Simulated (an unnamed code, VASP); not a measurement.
# Mo39W (Sigma9 (221)[1-10] symmetric tilt boundary in Mo): VASP beside the unnamed code

Aim: how closely do two programs agree when they are given the same cell, functional and k mesh? Of the first pair: The structure shown is the start of the unnamed-code relaxation below; VASP solves that cell, so the two are compared at the walk's first step.

Program: the unnamed code. Level of theory: plane waves, with VASP 6.6.1 beside it; PBE. Results are calculated unless marked as measured.

**1. Set-up**

The cell holds 40 atoms: 39 Mo and 1 W. Its edges and angles: a = 7.066 Å, b = 7.066 Å, c = 21.967 Å, α = 90.0°, β = 90.0°, γ = 36.9°. It derives from Mo. Two grains of Mo, one the mirror image of the other in the boundary plane, two boundaries a cell; of 4 trial joints (lateral shifts, openings, close atoms taken out) the lowest after a short relaxation with the MACE-MP-0b2 potential was kept (shift [0.5, 0.0] of the surface cell, opening 0.96 A, one of each pair under 1.92 A removed), then its atoms and the cell's length along the normal were relaxed with that potential. Lattice constants are starting values near those of PBE. The structure's axis is c. Nearest the centre at fractional (0.377, 0.401, 0.405): W40 at 0.00 Å, Mo39 at 2.54 Å, Mo13 at 2.67 Å, Mo17 at 2.68 Å, Mo15 at 2.73 Å, Mo18 at 2.74 Å, Mo19 at 3.06 Å, Mo14 at 3.09 Å.

**2. The unnamed code: relaxation, PBE**

The unnamed code runs on its default PAW (the set named soft_2) files.

The two programs are compared at the cell with which this relaxation starts, whose forces are those of its first step.

File input.yaml:

```yaml
crystal:
  lattice:
    - [7.06597, 0.0, 0.0]
    - [5.65278, 4.23958, 0.0]
    - [0.0, 0.0, 21.96667]
  atoms:
    - { symbol: Mo, position: [0.7603, 0.77955, 0.00397] }
    - { symbol: Mo, position: [0.16564, 0.17525, 0.01979] }
    - { symbol: Mo, position: [0.56794, 0.54344, 0.05128] }
    - { symbol: Mo, position: [0.94739, 0.94191, 0.0698] }
    - { symbol: Mo, position: [0.33015, 0.33702, 0.09237] }
    - { symbol: Mo, position: [0.72024, 0.72716, 0.12108] }
    - { symbol: Mo, position: [0.1159, 0.10792, 0.14384] }
    - { symbol: Mo, position: [0.5015, 0.4978, 0.16783] }
    - { symbol: Mo, position: [0.89028, 0.88852, 0.19108] }
    - { symbol: Mo, position: [0.27636, 0.27934, 0.2158] }
    - { symbol: Mo, position: [0.66809, 0.66511, 0.24049] }
    - { symbol: Mo, position: [0.05416, 0.05592, 0.26521] }
    - { symbol: Mo, position: [0.44294, 0.44664, 0.28846] }
    - { symbol: Mo, position: [0.82854, 0.83652, 0.31245] }
    - { symbol: Mo, position: [0.22421, 0.21728, 0.33521] }
    - { symbol: Mo, position: [0.61429, 0.60743, 0.36392] }
    - { symbol: Mo, position: [0.99706, 0.00253, 0.38648] }
    - { symbol: W, position: [0.37651, 0.401, 0.40501] }
    - { symbol: Mo, position: [0.77881, 0.7692, 0.43649] }
    - { symbol: Mo, position: [0.18413, 0.1649, 0.45231] }
    - { symbol: Mo, position: [0.2603, 0.77955, 0.95231] }
    - { symbol: Mo, position: [0.66564, 0.17525, 0.93649] }
    - { symbol: Mo, position: [0.06794, 0.54344, 0.90501] }
    - { symbol: Mo, position: [0.44739, 0.94191, 0.88648] }
    - { symbol: Mo, position: [0.83015, 0.33702, 0.86392] }
    - { symbol: Mo, position: [0.22024, 0.72716, 0.83521] }
    - { symbol: Mo, position: [0.6159, 0.10792, 0.81245] }
    - { symbol: Mo, position: [0.0015, 0.4978, 0.78846] }
    - { symbol: Mo, position: [0.39028, 0.88852, 0.76521] }
    - { symbol: Mo, position: [0.77636, 0.27934, 0.74049] }
    - { symbol: Mo, position: [0.16809, 0.66511, 0.7158] }
    - { symbol: Mo, position: [0.55416, 0.05592, 0.69108] }
    - { symbol: Mo, position: [0.94294, 0.44664, 0.66783] }
    - { symbol: Mo, position: [0.32854, 0.83652, 0.64384] }
    - { symbol: Mo, position: [0.72421, 0.21728, 0.62108] }
    - { symbol: Mo, position: [0.11429, 0.60743, 0.59237] }
    - { symbol: Mo, position: [0.49706, 0.00253, 0.5698] }
    - { symbol: Mo, position: [0.87651, 0.401, 0.55128] }
    - { symbol: Mo, position: [0.27881, 0.7692, 0.51979] }
    - { symbol: Mo, position: [0.68413, 0.1649, 0.50397] }
kpoints:
  mp_grid: { grid: [4, 4, 1] }
hamiltonian:
  xc: pbe
scf:
  occupations: { method: fermi_dirac, width: 0.1 }
output:
  forces: true
  eigenvalues: true
relax:
  f_tol: 0.05
  max_steps: 90
```

On the command line:

```bash
$ dft run input.yaml --threads 6 --pin off --max-ram 102400MiB --backend cuda --events-out ev --progress --plain --runs-dir out
```

Numbers of over 12 decimals in the logs are rounded to 6 here.

What it wrote:

```text
Engine: dft, x86_64-unknown-linux-gnu
Pseudopotentials: kind: paw
Pseudopotential: Mo, paw, valence charge 14, recommended cutoff 420 eV (normal), Mo.paw
Pseudopotential: W, paw, valence charge 14, recommended cutoff 420 eV (normal), W.paw
Functional definition: PBE
  parameter kappa = 0.804
  parameter beta = 0.066725
  exchange = pbe_x(kappa = kappa, mu = beta*pi^2/3)
  correlation = pbe_c(beta = beta)
concurrent solve slots: 5 of 6 are kept, ahead of what memory takes: no pass of the eigensolver takes more rounds on 5
device memory: the entry about to start is reckoned to put 16.0 GiB on a device that reports 78.6 GiB free
GPU FFT provider: cuFFT
GPU libraries: cuBLAS 13.8.2, cuFFT 12.4.0, cuSOLVER 12.3.4
Crystal: 40 atoms, lattice volume = 658.050 Å³
Basis set: ecut = 420 eV, 12857 PW (Γ), exchange–correlation on 96×96×300 points (8 copies of the dense FFT grid, shifted against one another)
Bands: 336, of which v1, the nominal top of the filled ones, is band 280 counted from 1 (279 counted from 0)
Symmetry: 1 space group operations
Space group: P1 (ITA 1), of the structure as read, at distance tolerance 8.7e-5 Å
k-points: 10 of 16 (time reversal used)
Non-local potential: Mo, projectors of the file, l = 0: 3, l = 1: 2, l = 2: 2, l = 3: 1
Non-local potential: W, projectors of the file, l = 0: 3, l = 1: 2, l = 2: 2, l = 3: 1
PAW form: soft (Blöchl's): semilocal exchange-correlation on the pseudo side does not see the compensation charge
PAW one-centre angular grid: Mo, 590 points (default); XC on 64 Gauss nodes
PAW one-centre angular grid: W, 590 points (default); XC on 64 Gauss nodes
Initial density: superposition of atomic densities (neutral atoms: chi_scale 0, normalization atom), corrected by the library's trained network
Initial wavefunctions: pseudopotential atomic-orbital guess
GPU buffer pool allocated for 345600 grid points (all kernels)
GPU transforms: local potential and band sums: pruned to the plane-wave sphere, on 48×48×150
Functional: x = pbe(κ = 0.804, μ = 0.219515), c = pbe(β = 0.066725)
SCF iter   1: F=—  HF=-203661.460097 eV  |F-HF|=—  |Δ(HF+E_count)|=         —  Δρ=7.87e-3  dr2=3.18e0  ethr=1.77e-3  ⟨swp⟩=4.1  Hψ=12532  notcnv=0
preconditioner: auto → Kerker (q_TF=auto, 2.656 Å⁻¹)  [metal: Δε(μ)=0.008 eV  Ē_g=4.004 eV  σ=0.100 eV  W_gap=0.02  n_scr=190 (ndim 8)  ℏωp=22.4 eV  f_vac=0.000  D(μ)=26.78/eV (n_scr^D=190)]
SCF iter   2: F=—  HF=-203661.372112 eV  |F-HF|=—  |Δ(HF+E_count)|=   8.80e-2  Δρ=3.94e-3  dr2=9.49e-1  ethr=5.67e-4  ⟨swp⟩=1.0  Hψ=3870  notcnv=0
SCF iter   3: F=—  HF=-203661.339714 eV  |F-HF|=—  |Δ(HF+E_count)|=   3.24e-2  Δρ=5.19e-4  dr2=1.51e-2  ethr=1.69e-4  ⟨swp⟩=1.0  Hψ=3360  notcnv=0
SCF iter   4: F=—  HF=-203661.339195 eV  |F-HF|=—  |Δ(HF+E_count)|=   5.19e-4  Δρ=1.40e-4  dr2=1.11e-3  ethr=2.69e-6  ⟨swp⟩=1.6  Hψ=3369  notcnv=0
iter 5 did not close the SCF: its close was put off for the readings that it lacked (scf_convergence_deferred on its scf_iter line)
SCF iter   5: F=-203661.339092 eV  HF=-203661.339114 eV  |F-HF|=2.15e-5  |Δ(HF+E_count)|=   8.15e-5  Δρ=5.16e-5  dr2=3.12e-5  ethr=1.98e-7  ⟨swp⟩=2.0  Hψ=4337  notcnv=0
SCF iter   6: F=-203661.339108 eV  HF=-203661.339110 eV  |F-HF|=1.32e-6  |Δ(HF+E_count)|=   4.03e-6  Δρ=1.30e-5  dr2=2.17e-6  ethr=5.56e-9  ⟨swp⟩=5.5  Hψ=10430  notcnv=0
SCF 1 converged in 6 iterations: F = -203661.339108 eV  dr2 = 2.17e-6
  greatest PAW one-centre occupation: 1.000 electrons in one spin orbital (limit 2), on the W atom at site 17 (counted from 0), in its partial waves of l = 0
relax step   1: F+E_penalty+E_count = -203661.33910850 eV  Δ(F+E_penalty+E_count) = +0.000e0 eV  max|allowed force component| = 2.209e-1 eV/Å  Δτ_max = 0.0000 Å  (6 SCF iters, dr2 threshold 6.25e-5 eV, accepted)
concurrent solve slots: 5 of 6 are kept, ahead of what memory takes: no pass of the eigensolver takes more rounds on 5
device memory: the entry about to start is reckoned to put 15.4 GiB (of the 16.0 GiB reckoned in all, the device holds 0.7 GiB already) on a device that reports 77.9 GiB free
GPU FFT provider: cuFFT
GPU libraries: cuBLAS 13.8.2, cuFFT 12.4.0, cuSOLVER 12.3.4
Initial density: handed on by an earlier stage of this run
Initial wavefunctions: those handed on with the density
GPU buffer pool allocated for 345600 grid points (all kernels)
GPU transforms: local potential and band sums: pruned to the plane-wave sphere, on 48×48×150
iter 1 solved again at ethr=5.54e-5 eV; its pass at ethr=3.10e-3 eV (dr2=3.10e-1 eV) is discarded
SCF iter   1: F=—  HF=-203661.346370 eV  |F-HF|=—  |Δ(HF+E_count)|=         —  Δρ=3.19e-3  dr2=2.99e-1  ethr=5.54e-5  ⟨swp⟩=1.1  Hψ=8119  notcnv=0
preconditioner: auto → Kerker (q_TF=auto, 2.656 Å⁻¹)  [metal: Δε(μ)=0.009 eV  Ē_g=3.999 eV  σ=0.100 eV  W_gap=0.02  n_scr=190 (ndim 8)  ℏωp=22.4 eV  f_vac=0.000  D(μ)=27.44/eV (n_scr^D=210)]
[...]
k-point 9: bands = [... 276 lower, 19.8272, 19.8382, 20.0341, 20.0513, 20.0717, 20.0859, 20.2137, 20.2145, ... 52 higher]
--- Relaxed structure (3 steps of the walk, 3 accepted, 0 SCFs on fresh bases) ---
  F+E_penalty+E_count = -203661.34643597 eV   max|allowed force component| = 3.549e-2 eV/Å
  atoms:
    - { symbol: Mo, position: [0.759511, 0.780721, 0.0039446] }
    - { symbol: Mo, position: [0.165322, 0.176186, 0.019633] }
    - { symbol: Mo, position: [0.567736, 0.543624, 0.051025] }
    - { symbol: Mo, position: [0.946852, 0.942612, 0.069628] }
    - { symbol: Mo, position: [0.329580, 0.337825, 0.092350] }
    - { symbol: Mo, position: [0.719168, 0.728914, 0.120946] }
    - { symbol: Mo, position: [0.114827, 0.108727, 0.143603] }
    - { symbol: Mo, position: [0.500480, 0.499242, 0.167587] }
    - { symbol: Mo, position: [0.889073, 0.889805, 0.190782] }
    - { symbol: Mo, position: [0.274830, 0.280616, 0.215586] }
    - { symbol: Mo, position: [0.667376, 0.665826, 0.240126] }
    - { symbol: Mo, position: [0.053290, 0.056709, 0.264909] }
    - { symbol: Mo, position: [0.441921, 0.447251, 0.288037] }
    - { symbol: Mo, position: [0.827509, 0.837468, 0.312278] }
    - { symbol: Mo, position: [0.223042, 0.217370, 0.334891] }
    - { symbol: Mo, position: [0.612016, 0.608927, 0.363639] }
    - { symbol: Mo, position: [0.994951, 0.0045844, 0.386470] }
    - { symbol: W, position: [0.376034, 0.401370, 0.404833] }
    - { symbol: Mo, position: [0.777360, 0.771196, 0.436001] }
    - { symbol: Mo, position: [0.183665, 0.166365, 0.452501] }
    - { symbol: Mo, position: [0.260045, 0.780405, 0.952242] }
    - { symbol: Mo, position: [0.666047, 0.175663, 0.936632] }
    - { symbol: Mo, position: [0.068510, 0.542969, 0.905262] }
    - { symbol: Mo, position: [0.447882, 0.941755, 0.886655] }
    - { symbol: Mo, position: [0.830613, 0.336938, 0.863786] }
[...]
- { symbol: Mo, position: [0.944153, 0.444889, 0.668024] }
    - { symbol: Mo, position: [0.330030, 0.835050, 0.644013] }
    - { symbol: Mo, position: [0.725899, 0.214992, 0.621545] }
    - { symbol: Mo, position: [0.116004, 0.605367, 0.593035] }
    - { symbol: Mo, position: [0.498039, 0.000741399, 0.570150] }
    - { symbol: Mo, position: [0.877821, 0.399664, 0.551400] }
    - { symbol: Mo, position: [0.280918, 0.765782, 0.519349] }
    - { symbol: Mo, position: [0.686466, 0.162053, 0.504812] }
```

The job ended after 9.5 s (1 × NVIDIA H100 80GB HBM3 with 6 threads of AMD EPYC 7R13 (Zen 3), shared host; peak memory 1.4 GiB).

**3. VASP: single point, PBE, start cell, pair 1**

The same cell, functional, mesh and smearing now go to VASP, with its own data sets.

Lines of VASP's logs that name or quote its potential files are left out.

File INCAR:

```
SYSTEM = Mo39W
PREC = Accurate
ENCUT = 520
EDIFF = 1E-06
NELM = 120
ISMEAR = -1
SIGMA = 0.1
LREAL = Auto
ALGO = Normal
GGA = PE
NBANDS = 320
LASPH = .TRUE.
LORBIT = 11
LWAVE = .FALSE.
LCHARG = .FALSE.
ISIF = 2
GGA_COMPAT = .FALSE.
KPAR = 4
```

File POSCAR:

```
Mo39W
1.0
    7.0659700000      0.0000000000      0.0000000000
    5.6527800000      4.2395800000      0.0000000000
    0.0000000000      0.0000000000     21.9666700000
Mo W
39 1
Direct
    0.7602959164      0.7795583525      0.0039696504
    0.1656435231      0.1752532090      0.0197890714
    0.5679328354      0.5434500587      0.0512822380
    0.9473849621      0.9419093401      0.0698012034
    0.3301501544      0.3370145156      0.0923717614
    0.7202354127      0.7271710877      0.1210788891
    0.1159075513      0.1079116328      0.1438406459
    0.5014876487      0.4978087452      0.1678315375
    0.8902708913      0.8885314111      0.1910803959
    0.2763571698      0.2793437086      0.2157996638
    0.6680841035      0.6651130537      0.2404916175
    0.0541562296      0.0559253511      0.2652108854
    0.4429394722      0.4466480170      0.2884597438
    0.8285384394      0.8365215422      0.3124506354
    0.2242058606      0.2172856745      0.3352078399
    0.6142958363      0.6074186594      0.3639195199
    0.9970652743      0.0025238349      0.3864809732
    0.7788119025      0.7692035532      0.4364885529
    0.1841312045      0.1648984097      0.4523079739
    0.2602937935      0.7795583525      0.9523109329
    0.6656314936      0.1752532090      0.9364915119
    0.0679307126      0.5434500587      0.9050120023
    0.4473969916      0.9419093401      0.8864793799
    0.8301522773      0.3370145156      0.8639179266
    0.2202332898      0.7271710877      0.8352107989
    0.6159096742      0.1079116328      0.8124490421
    0.0014996782      0.4978087452      0.7884581505
    0.3902687684      0.8885314111      0.7652092921
    0.7763592926      0.2793437086      0.7404900242
    0.1680819806      0.6651130537      0.7157980704
    0.5541583525      0.0559253511      0.6910788026
    0.9429274427      0.4466480170      0.6678299442
    0.3285363165      0.8365215422      0.6438390525
    0.7242079834      0.2172856745      0.6210818481
    0.1142937135      0.6074186594      0.5923701681
    0.4970631515      0.0025238349      0.5697996100
    0.8765105607      0.4010067035      0.5512806447
    0.2788097796      0.7692035532      0.5197920304
    0.6841333274      0.1648984097      0.5039680571
    0.3765084379      0.4010067035      0.4050090432
```

File KPOINTS:

```
Automatic mesh
0
Gamma
4 4 1
0 0 0
```

The projector-augmented-wave data sets are Mo_sv and W (PBE family, release 64).

On the command line:

```bash
$ mpirun -np 4 vasp_std
```

What it wrote:

```text
[banner, memory and clock lines left out]
running    4 mpi-ranks, on    1 nodes
[...]
LDA part: xc-table for (Slater+PW92), standard interpolation
 POSCAR, INCAR and KPOINTS ok, starting setup
[...]
entering main loop
       N       E                     dE             d eps       ncg     rms          rms(c)
DAV:   1     0.751440824387E+04    0.75144E+04   -0.34329E+05  6488   0.182E+03
DAV:   2    -0.595987063735E+02   -0.75740E+04   -0.74091E+04  6680   0.584E+02
DAV:   3    -0.438623900689E+03   -0.37903E+03   -0.36228E+03  8792   0.115E+02
DAV:   4    -0.455833835376E+03   -0.17210E+02   -0.16634E+02  7912   0.177E+01
[...]
DAV:  21    -0.431231816772E+03    0.62749E-05   -0.29643E-05  7856   0.157E-02    0.126E-02
DAV:  22    -0.431231817997E+03   -0.12248E-05   -0.10941E-05  6896   0.837E-03    0.719E-03
DAV:  23    -0.431231818193E+03   -0.19567E-06   -0.56025E-06  6128   0.691E-03
   1 F= -.43123182E+03 E0= -.43076906E+03  d E =-.925510E+00
```

OUTCAR, selected parts (step 3):

```text
  Total      -10.5363595     -4.9292618    -16.8889207      0.6513681     -0.1817197      0.1275395
  in kB      -25.6532452    -12.0014472    -41.1200496      1.5859089     -0.4424392      0.3105249
  external PRESSURE =     -26.2582473 kB  Pullay stress =       0.0000000 kB

 POSITION                                       TOTAL-FORCE (eV/Angst)
 -----------------------------------------------------------------------------------
      9.77890      3.30500      0.08720        -0.002968      0.015882      0.001886
      2.16110      0.74300      0.43470         0.012276     -0.007881     -0.015743
      7.08500      2.30400      1.12650        -0.017697     -0.021092     -0.025242
     12.01860      3.99330      1.53330        -0.004944      0.000889     -0.010017
      4.23790      1.42880      2.02910         0.005041     -0.010311      0.017445
      9.19970      3.08290      2.65970         0.035126      0.036600      0.014654
      1.42900      0.45750      3.15970        -0.033602     -0.004890     -0.002097
      6.35750      2.11050      3.68670         0.019763      0.029209      0.006537
     11.31330      3.76700      4.19740        -0.004197      0.013612     -0.028163
      3.53180      1.18430      4.74040        -0.020367      0.014208      0.007078
      8.48040      2.81980      5.28280         0.010024     -0.016209     -0.025282
      0.69880      0.23710      5.82580         0.018081     -0.011069     -0.010069
      5.65460      1.89360      6.33650        -0.005861     -0.029534     -0.023058
     10.58310      3.54650      6.86350         0.017218     -0.000598      0.031666
[...]
-----------------------------------------------------------------------------------
    total drift:                                0.000161      0.000749      0.004195

  FREE ENERGIE OF THE ION-ELECTRON SYSTEM (eV)
  ---------------------------------------------------
  free  energy   TOTEN  =      -431.2318181927 eV

  energy  without entropy=     -430.3063086057  energy(sigma->0) =     -430.76906340

[... 2 further parts left out ...]
[key lines of the parts left out:]
E-fermi :  11.5519
```

The data set W keeps the semicore shell frozen, which is cheaper and a little less accurate.

**4. Differences**

Known differences besides the potentials themselves: the data sets hold 560 valence electrons in the unnamed code (on its default PAW (the set named soft_2) files) and 552 in VASP; the cutoff is 420 eV in the unnamed code and 520 eV in VASP (PREC = Accurate, projectors in real space). Total energies have different zeros and are not compared.

Forces on 8 of the 40 atoms, those with the largest forces and the largest differences (eV/Å; atoms numbered as in POSCAR):

| atom | unnamed code x, y, z | VASP x, y, z |
| --- | --- | --- |
| Mo13 | 0.002, -0.027, -0.056 | -0.006, -0.030, -0.023 |
| Mo15 | -0.047, -0.048, -0.054 | -0.027, -0.040, -0.035 |
| Mo17 | -0.008, 0.051, 0.002 | -0.037, 0.033, 0.021 |
| Mo18 | 0.014, 0.052, -0.037 | 0.047, 0.050, -0.038 |
| Mo19 | 0.034, 0.024, 0.067 | 0.041, 0.022, 0.056 |
| Mo38 | -0.051, -0.054, -0.078 | -0.049, -0.056, -0.089 |
| Mo39 | 0.084, -0.051, 0.221 | 0.065, -0.034, 0.182 |
| W40 | -0.038, 0.017, -0.096 | -0.034, 0.016, -0.118 |

The forces differ by 8.6 meV/Å r.m.s., which is 27.0 % of the r.m.s. force of 0.032 eV/Å (both taken over all components).

**5. The unnamed code: relaxation, PBE**

This run makes the geometry at which the two programs are then compared.

The structure compared here is the end of the unnamed-code relaxation.

This is the run of step 2 again, met here at its other cell.

(Part 1 of 2 ends here.)

[Lines on the potential files, build, host, timing and source positions are cut from VASP's logs without a mark.]

[Logs are printed without paths, hosts, clocks, repeated set-up lines and the standing remarks that a program may print on its own settings, such as how far it seeks lower states.]

[Hosts, paths, dates, database ids (printed as entryN), source tags and the programs' standing remarks are cut or masked in the printed files.]

[VASP runs that did not converge can be left out without a line of their own.]
